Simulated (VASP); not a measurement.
Calculation: PBE GGA, VASP's PBE PAW potentials (set 64) (plane waves; VASP).

The input files of a VASP run:

INCAR:
```
# general
SYSTEM  = TlBr
PREC    = Accurate
ENCUT   = 520
LREAL   = .False.
LASPH   = .True.

# electronic loop
EDIFF   = 1E-6
NELM    = 100
ALGO    = Normal
LMAXMIX = 4

# smearing
ISMEAR  = 0
SIGMA   = 0.05

# functional
GGA     = PE

# ions
ISIF    = 2

# output
LWAVE   = .False.
LCHARG  = .False.
```

**POSCAR**
```
TlBr
1
    4.0698000000     0.0000000000     0.0000000000
    0.0000000000     4.0698000000     0.0000000000
    0.0000000000     0.0000000000     4.0698000000
Tl Br
1 1
Direct
  0.0000000000   0.0000000000   0.0000000000
  0.5000000000   0.5000000000   0.5000000000
```

**KPOINTS**
```
K-points
0
Gamma
 6 6 6
0 0 0
```

POTCAR, in this order: Tl_d Br (PBE.64 set). Program: vasp_std.

Output of the run:

OUTCAR:
```
 ion  position               nearest neighbor table
   1  0.000  0.000  0.000-
   2  0.500  0.500  0.500-
  LATTYP: Found a simple cubic cell.
 ALAT       =     4.0698000000
 Subroutine PRICEL returns:
 Original cell was already a primitive cell.
 Subroutine GETGRP returns: Found 48 space group operations
The static configuration has the point symmetry O_h .
The dynamic configuration has the point symmetry O_h .
 Subroutine INISYM returns: Found 48 space group operations
 Subroutine IBZKPT returns following result:
 Found     20 irreducible k-points:

 Following reciprocal coordinates:
            Coordinates               Weight
  0.000000  0.000000  0.000000      1.000000
  0.166667  0.000000  0.000000      6.000000
  0.333333  0.000000  0.000000      6.000000
  0.500000  0.000000  0.000000      3.000000
  0.166667  0.166667  0.000000     12.000000
  0.333333  0.166667  0.000000     24.000000
  0.500000  0.166667  0.000000     12.000000
  0.333333  0.333333  0.000000     12.000000
  0.500000  0.333333  0.000000     12.000000
  0.500000  0.500000  0.000000      3.000000
  0.166667  0.166667  0.166667      8.000000
  0.333333  0.166667  0.166667     24.000000
  0.500000  0.166667  0.166667     12.000000
  0.333333  0.333333  0.166667     24.000000
  0.500000  0.333333  0.166667     24.000000
  0.500000  0.500000  0.166667      6.000000
  0.333333  0.333333  0.333333      8.000000
  0.500000  0.333333  0.333333     12.000000
  0.500000  0.500000  0.333333      6.000000
  0.500000  0.500000  0.500000      1.000000
   k-points           NKPTS =     20   k-points in BZ     NKDIM =     20   number of bands    NBANDS=     14
   number of dos      NEDOS =    301   number of ions     NIONS =      2
   total plane-waves  NPLWV =  27000
   dimension x,y,z NGX =    30 NGY =   30 NGZ =   30
...
```

**OSZICAR**
```
       N       E                     dE             d eps       ncg     rms          rms(c)
DAV:   1     0.984278262096E+02    0.98428E+02   -0.98726E+03   568   0.124E+03
DAV:   2    -0.174711494555E+01   -0.10017E+03   -0.96536E+02   686   0.248E+02
DAV:   3    -0.583657222743E+01   -0.40895E+01   -0.40826E+01   638   0.446E+01
DAV:   4    -0.585833205304E+01   -0.21760E-01   -0.21759E-01   680   0.399E+00
DAV:   5    -0.585854321051E+01   -0.21116E-03   -0.21116E-03   644   0.389E-01    0.251E+00
DAV:   6    -0.557494102424E+01    0.28360E+00   -0.50122E-01   622   0.376E+00    0.146E+00
DAV:   7    -0.554393906016E+01    0.31002E-01   -0.16022E-01   572   0.189E+00    0.819E-01
DAV:   8    -0.554467788913E+01   -0.73883E-03   -0.19940E-02   614   0.101E+00    0.137E-01
DAV:   9    -0.554446225448E+01    0.21563E-03   -0.18089E-03   670   0.235E-01    0.840E-02
DAV:  10    -0.554463434784E+01   -0.17209E-03   -0.39774E-04   566   0.113E-01    0.238E-02
DAV:  11    -0.554462990478E+01    0.44431E-05   -0.42252E-05   656   0.465E-02    0.534E-03
DAV:  12    -0.554463084074E+01   -0.93596E-06   -0.32348E-06   566   0.119E-02
   1 F= -.55446308E+01 E0= -.55446308E+01  d E =-.507467E-11
```

**OUTCAR**
```
------------------------ aborting loop because EDIFF is reached ----------------------------------------
  FORCE on cell =-STRESS in cart. coord.  units (eV):
  Direction    XX          YY          ZZ          XY          YZ          ZX
  --------------------------------------------------------------------------------------
  Total       -0.1141025     -0.1141025     -0.1141025      0.0000000      0.0000000      0.0000000
  in kB       -2.7119797     -2.7119797     -2.7119797      0.0000000      0.0000000      0.0000000
  external PRESSURE =      -2.7119797 kB  Pullay stress =       0.0000000 kB
  volume of cell :       67.41
      direct lattice vectors                 reciprocal lattice vectors
     4.069800000  0.000000000  0.000000000     0.245712320  0.000000000  0.000000000
     0.000000000  4.069800000  0.000000000     0.000000000  0.245712320  0.000000000
     0.000000000  0.000000000  4.069800000     0.000000000  0.000000000  0.245712320
  FREE ENERGIE OF THE ION-ELECTRON SYSTEM (eV)
  ---------------------------------------------------
  free  energy   TOTEN  =        -5.5446308407 eV

  energy  without entropy=       -5.5446308407  energy(sigma->0) =       -5.54463084
```
(Selected blocks of OUTCAR.)

The compound is TlBr in the CsCl type structure. The cell was not relaxed at this level. The run is one of a series of settings (ENCUT = 520 against the base run), some of them coarse on purpose.
